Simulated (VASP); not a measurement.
CuAgS2:

```
CELL_PARAMETERS angstrom
4.02427 0.00000 0.00000
-2.01213 3.48512 0.00000
0.00000 0.00000 6.61904
ATOMIC_POSITIONS crystal
Cu 0.33333 0.66667 0.49721
Ag 0.66667 0.33333 0.99928
S 0.33333 0.66667 0.11774
S 0.66667 0.33333 0.63376
```

The cell was built by a generator and needn't be a form met in nature.

* Program: VASP 6.6.1
* Task: relaxation of cell and atoms
* Functional: PBE
* Potentials or basis: VASP PAW PBE potentials, release 64 (Cu, Ag, S)
* Cutoff: 600 eV
* k mesh: 8 × 8 × 4
* Occupations: gaussian, width 0.05 eV
* Spin: no spin polarisation

At the start: pressure -5.3 GPa; volume 23.21 Å³/atom.

Problem. How do energy, volume and symmetry change on relaxing?

Solution. Over 19 steps the energy falls by 145.6 meV/atom and the volume is 20.12 Å³/atom (-13.3 %); space group P3m1 (No. 156, to 0.05 Å).

Step by step:
| step | energy change (eV) | largest force (eV/Å) | pressure (GPa) | volume (Å³) |
| --- | --- | --- | --- | --- |
| 1 | 0.0000 | 1.3542 | -5.35 | 92.83 |
| 2 | -0.3439 | 1.3133 | -0.04 | 82.81 |
| 3 | -0.3684 | 1.3529 | 2.44 | 79.78 |
| 4 | -0.5142 | 0.5642 | 1.57 | 79.94 |
| 5 | -0.5355 | 0.4405 | 1.37 | 80.03 |
| 6 | -0.5534 | 0.2418 | -0.88 | 82.37 |
| 7 | -0.5536 | 0.2572 | -0.70 | 82.18 |
| 8 | -0.5639 | 0.1663 | -0.44 | 81.66 |
| 9 | -0.5731 | 0.1687 | 0.16 | 80.68 |
| 10 | -0.5732 | 0.1845 | 0.17 | 80.56 |
| 11 | -0.5781 | 0.1357 | -0.04 | 80.71 |
| 12 | -0.5799 | 0.0959 | -0.25 | 80.85 |
| 13 | -0.5818 | 0.0726 | 0.22 | 80.22 |
| 14 | -0.5818 | 0.0721 | 0.26 | 80.20 |
| 15 | -0.5823 | 0.0137 | -0.15 | 80.62 |
| 16 | -0.5825 | 0.0201 | -0.05 | 80.47 |
| 17 | -0.5825 | 0.0227 | -0.01 | 80.46 |
| 18 | -0.5825 | 0.0213 | 0.02 | 80.46 |
| 19 | -0.5826 | 0.0165 | 0.03 | 80.48 |

Final structure:
```xyz
4
Lattice="3.7411 0.0000 0.0000 -1.8705 3.2399 0.0000 0.0000 0.0000 6.6402" Properties=species:S:1:pos:R:3 pbc="T T T"
Cu    0.0000    2.1599    3.2820
Ag    1.8705    1.0800    6.5130
S     0.0000    2.1599    1.0726
S     1.8705    1.0800    4.0595
```

Caveat: the run has no spin polarisation.

Cost: the PBE cell relaxation behind this (4 atoms in its input) took 9.6 min of wall time on one MPI rank of AMD EPYC 9R45 (Zen 5). The command was `mpirun -np 1 vasp_std > vasp.out`. The host was shared with other jobs.
